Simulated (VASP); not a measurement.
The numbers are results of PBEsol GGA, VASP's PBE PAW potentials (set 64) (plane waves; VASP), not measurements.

VASP ran on this input.

INCAR:
```
SYSTEM = Sb
PREC = Accurate
ENCUT = 400
EDIFF = 1E-7
NELM = 100
ALGO = Normal
LREAL = .FALSE.
LASPH = .TRUE.
ISMEAR = 0
SIGMA = 0.05
GGA = PS
LMAXMIX = 4
LWAVE = .FALSE.
LCHARG = .FALSE.
LORBIT = 11
ICHARG = 11
```

### POSCAR
```
Sb
1
    0.0000000000     2.3593230357     2.3593230357
    2.3593230357     0.0000000000     2.3593230357
    2.3593230357     2.3593230357     0.0000000000
Sb
1
Direct
  0.0000000000   0.0000000000   0.0000000000
```

**KPOINTS**
```
k-points along high-symmetry lines
15
Line-mode
Reciprocal
  0.000000   0.000000   0.000000 ! GAMMA
  0.500000   0.000000   0.500000 ! X

  0.500000   0.000000   0.500000 ! X
  0.625000   0.250000   0.625000 ! U

  0.375000   0.375000   0.750000 ! K
  0.000000   0.000000   0.000000 ! GAMMA

  0.000000   0.000000   0.000000 ! GAMMA
  0.500000   0.500000   0.500000 ! L

  0.500000   0.500000   0.500000 ! L
  0.500000   0.250000   0.750000 ! W

  0.500000   0.250000   0.750000 ! W
  0.500000   0.000000   0.500000 ! X
```

POTCAR, in this order: Sb (PBE.64 set). Program: vasp_std. Read from the step before: CHGCAR.

The resulting files:

### OSZICAR
```
       N       E                     dE             d eps       ncg     rms          rms(c)
DAV:   1     0.508998864230E+01    0.50900E+01   -0.13451E+03  1086   0.414E+02
DAV:   2    -0.427402276142E+01   -0.93640E+01   -0.88027E+01  1518   0.651E+01
DAV:   3    -0.442733283529E+01   -0.15331E+00   -0.14921E+00  1230   0.873E+00
DAV:   4    -0.442798846141E+01   -0.65563E-03   -0.65541E-03  1440   0.777E-01
DAV:   5    -0.442799243316E+01   -0.39717E-05   -0.39718E-05  1266   0.492E-02
DAV:   6    -0.442799247902E+01   -0.45857E-07   -0.45058E-07  1446   0.549E-03
   1 F= -.44279925E+01 E0= -.44260441E+01  d E =-.389670E-02
```

File OUTCAR:
```
 val. band max:        9.0428328942   @ k =   0.5000   0.0179   0.5179

 cond. band min:       9.0839894058   @ k =   0.5000   0.0000   0.5000



 k-point     1 :       0.0000    0.0000    0.0000
  band No.  band energies     occupation
      1      -4.4304      2.00000
      2      14.2041      0.00000
      3      14.2041      0.00000
      4      14.2041      0.00000
      5      18.7782      0.00000
      6      18.7783      0.00000

 k-point     2 :       0.0357    0.0000    0.0357
  band No.  band energies     occupation
      1      -4.3959      2.00000
      2      14.0462      0.00000
      3      14.0462      0.00000
      4      14.0510      0.00000
      5      18.0901      0.00000
      6      18.9688      0.00000

 k-point     3 :       0.0714    0.0000    0.0714
  band No.  band energies     occupation
      1      -4.2923      2.00000
      2      13.6325      0.00000
      3      13.6386      0.00000
      4      13.6386      0.00000
      5      17.3790      0.00000
      6      19.4730      0.00000

 k-point     4 :       0.1071    0.0000    0.1071
  band No.  band energies     occupation
      1      -4.1200      2.00000
      2      13.0289      0.00000
      3      13.0995      0.00000
      4      13.0995      0.00000
      5      16.7248      0.00000
      6      19.7012      0.00000

 k-point     5 :       0.1429    0.0000    0.1429
  band No.  band energies     occupation
      1      -3.8792      2.00000
      2      12.3041      0.00000
      3      12.5138      0.00000
      4      12.5138      0.00000
      5      16.1285      0.00000
      6      18.4721      0.00000

 k-point     6 :       0.1786    0.0000    0.1786
  band No.  band energies     occupation
      1      -3.5703      2.00000
      2      11.4924      0.00000
      3      11.9295      0.00000
      4      11.9295      0.00000
      5      15.5903      0.00000
      6      17.3244      0.00000

...
```

This crystal is a metal, with five electrons per cell and no spin polarization. The "val. band max" and "cond. band min" lines only give the nearest levels below and above this run's Fermi level at the sampled k-points, so their difference is no band gap. That Fermi level and the occupations come from filling the levels on the path alone; the crystal's Fermi level has to be taken from a run on a regular k-mesh.

The density is held fixed in this step, so its total energy and stress have no physical meaning. Unless said otherwise, spin-orbit coupling is left out, though it shifts the bands of the heavy elements here.

The structure was generated: Sb was put into the fcc type (Fm-3m), which need not be its known phase. It was relaxed first.
